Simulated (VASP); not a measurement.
Wanted: the native input for a VASP 6.6.1 run.

| Quantity | Value |
| --- | --- |
| Task | single point |
| Functional | PBE |
| Potentials or basis | VASP PAW PBE potentials, release 64 (Sm, O) |
| Cutoff | 520 eV |
| k mesh | 7 × 7 × 7 |
| Occupations | gaussian, width 0.05 eV |
| Spin | collinear spin, typed start |
| Starting moments | [6.0, 0.0] μB |
| Hubbard terms | Sm f U = 1.0 eV |
| Dipole correction | no |
| Further INCAR settings | ALGO = Normal; EDIFF = 1e-06; NBANDS = 22 |

The structure of SmO lies in POSCAR:

```
SmO
1.0
    0.0000000000      2.5159987300      2.5159987300
    2.5159987300      0.0000000000      2.5159987300
    2.5159987300      2.5159987300      0.0000000000
Sm O
1 1
Direct
    0.5000000000      0.5000000000      0.5000000000
    0.0000000000      0.0000000000      0.0000000000
```

The cell was built by a generator and isn't the measured one.

These files were run (other wordings do the same):

INCAR

```
PREC = Accurate
ENCUT = 520
EDIFF = 1E-6
ISMEAR = 0
SIGMA = 0.05
LREAL = False
LASPH = True
NELM = 150
ALGO = Normal
ISIF = 2
LWAVE = False
LCHARG = True
ISPIN = 2
MAGMOM = 6 0
LORBIT = 11
LMAXMIX = 6
LDAU = True
LDAUTYPE = 2
LDAUL = 3 -1
LDAUU = 1 0
LDAUJ = 0 0
LDAUPRINT = 1
GGA = PE
LELF = True
LVHAR = True
NBANDS = 22
```

KPOINTS

```
regular mesh
0
Gamma
  7 7 7
```

Potentials or basis: VASP PAW PBE potentials, release 64 (Sm, O).

Command:

```console
$ cat potpaw_PBE.64/Sm/POTCAR potpaw_PBE.64/O/POTCAR > POTCAR
$ mpirun -np 1 vasp_std > vasp.out
```

It gave:

```yaml
Pressure: 1.2 GPa
Band_gap_on_the_k_mesh: none (metal or under the smearing width)
Net_moment: 5.92 μB per cell
Site_moments: Sm +5.54; O -0.11 μB
Valence_electrons_inside_the_program's_atomic_spheres: Sm 13.73; O 4.97
```

Caveat: the magnetic or orbital state may not be the lowest; spin-orbit coupling is left out, which moves the levels of the heavy elements.

It took 26 s on 1 thread of Intel(R) Xeon(R) Platinum 8559C (Emerald Rapids), with other jobs on the host, peak memory 0.19 GiB.
